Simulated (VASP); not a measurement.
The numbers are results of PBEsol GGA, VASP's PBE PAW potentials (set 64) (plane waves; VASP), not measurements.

Input for VASP

### INCAR
```
! general
SYSTEM   =  TaSi
PREC     =  Accurate
ENCUT    =  400
LREAL    =  .FALSE.   ! projection in real space or not
LASPH    =  .TRUE.   ! aspherical one-centre terms
ICHARG   =  11

! electronic loop
EDIFF    =  1E-7
NELM     =  100
ALGO     =  Normal   ! blocked Davidson
LMAXMIX  =  6

! smearing
ISMEAR   =  0
SIGMA    =  0.05   ! width (eV)

! functional
GGA      =  PS   ! PBEsol

! output
LWAVE    =  .FALSE.
LCHARG   =  .FALSE.
LORBIT   =  11
```

### POSCAR
```
TaSi
1
    3.0028343319    -0.0000001496    -0.0000000000
   -1.5014169340     2.6005308013     0.0000000000
    0.0000000000     0.0000000000     7.9954098932
Ta Si
2 2
Direct
  0.0000000000   0.0000000000   0.0000000000
  0.0000000000   0.0000000000   0.5000000000
  0.3333330000   0.6666670000   0.2500000000
  0.6666670000   0.3333330000   0.7500000000
```

### KPOINTS
```
k-points along high-symmetry lines
10
Line-mode
Reciprocal
  0.000000   0.000000   0.000000 ! GAMMA
  0.500000   0.000000   0.000000 ! M

  0.500000   0.000000   0.000000 ! M
  0.333333   0.333333   0.000000 ! K

  0.333333   0.333333   0.000000 ! K
  0.000000   0.000000   0.000000 ! GAMMA

  0.000000   0.000000   0.000000 ! GAMMA
  0.000000   0.000000   0.500000 ! A

  0.000000   0.000000   0.500000 ! A
  0.500000   0.000000   0.500000 ! L

  0.500000   0.000000   0.500000 ! L
  0.333333   0.333333   0.500000 ! H

  0.333333   0.333333   0.500000 ! H
  0.000000   0.000000   0.500000 ! A

  0.500000   0.000000   0.500000 ! L
  0.500000   0.000000   0.000000 ! M

  0.333333   0.333333   0.500000 ! H
  0.333333   0.333333   0.000000 ! K
```

POTCAR, in this order: Ta_pv Si (PBE.64 set). Program: vasp_std. Read from the step before: CHGCAR.

Output of the run:

### OSZICAR
```
       N       E                     dE             d eps       ncg     rms          rms(c)
DAV:   1     0.178616748156E+03    0.17862E+03   -0.14063E+04  3516   0.126E+03
DAV:   2    -0.318813205600E+02   -0.21050E+03   -0.20559E+03  4202   0.345E+02
DAV:   3    -0.381247255910E+02   -0.62434E+01   -0.60587E+01  4561   0.534E+01
DAV:   4    -0.382335474847E+02   -0.10882E+00   -0.10642E+00  4115   0.614E+00
DAV:   5    -0.382366699903E+02   -0.31225E-02   -0.31065E-02  4407   0.839E-01
DAV:   6    -0.382367496863E+02   -0.79696E-04   -0.79561E-04  4218   0.117E-01
DAV:   7    -0.382367525555E+02   -0.28692E-05   -0.28689E-05  4403   0.189E-02
DAV:   8    -0.382367526620E+02   -0.10649E-06   -0.10696E-06  3504   0.312E-03
DAV:   9    -0.382367526684E+02   -0.64260E-08   -0.55595E-08  2787   0.909E-04
   1 F= -.38236753E+02 E0= -.38232946E+02  d E =-.761265E-02
```

**OUTCAR**
```
 val. band max:        8.0670793119   @ k =   0.0000   0.0000   0.5000

 cond. band min:       8.0874423192   @ k =   0.5000   0.0000   0.5000



 k-point     1 :       0.0000    0.0000    0.0000
  band No.  band energies     occupation
      1     -26.4442      2.00000
      2     -26.3969      2.00000
      3     -25.8033      2.00000
      4     -25.8033      2.00000
      5     -25.8016      2.00000
      6     -25.8016      2.00000
      7      -4.1166      2.00000
      8      -2.1116      2.00000
      9       0.2065      2.00000
     10       3.8051      2.00000
     11       6.1019      2.00000
     12       7.3531      2.00000
     13       7.8958      2.00000
     14       7.8958      2.00000
     15       8.2539      0.00000
     16       8.2539      0.00000
     17       9.8550      0.00000
     18       9.8551      0.00000
     19      10.8761      0.00000

 k-point     2 :       0.0556    0.0000    0.0000
  band No.  band energies     occupation
      1     -26.4401      2.00000
      2     -26.3932      2.00000
      3     -25.8277      2.00000
      4     -25.8258      2.00000
      5     -25.8088      2.00000
      6     -25.8071      2.00000
      7      -4.0383      2.00000
      8      -2.0705      2.00000
      9       0.3130      2.00000
     10       3.9012      2.00000
     11       5.9846      2.00000
     12       7.4054      2.00000
     13       7.7194      2.00000
     14       7.9764      1.99625
     15       8.1784      0.00489
     16       8.3513      0.00000
     17       9.6301      0.00000
     18       9.7512      0.00000
     19      10.8270      0.00000

 k-point     3 :       0.1111    0.0000    0.0000
  band No.  band energies     occupation
      1     -26.4282      2.00000
      2     -26.3825      2.00000
      3     -25.8975      2.00000
      4     -25.8951      2.00000
      5     -25.8247      2.00000
      6     -25.8230      2.00000
      7      -3.8065      2.00000
      8      -1.9478      2.00000
...
```

TaSi is a metal here: band 15 is empty at Γ but filled at M. The "val. band max" and "cond. band min" lines only give the levels next to the Fermi level on this path, not the edges of a gap.

The density is held fixed in this step, so its total energy and stress have no physical meaning. Unless said otherwise, spin-orbit coupling is left out, though it shifts the bands of the heavy elements here.

The structure was generated: TaSi was put into the NiAs type (P6_3/mmc), which need not be its known phase. It was relaxed first, which changed the volume by -28 %.
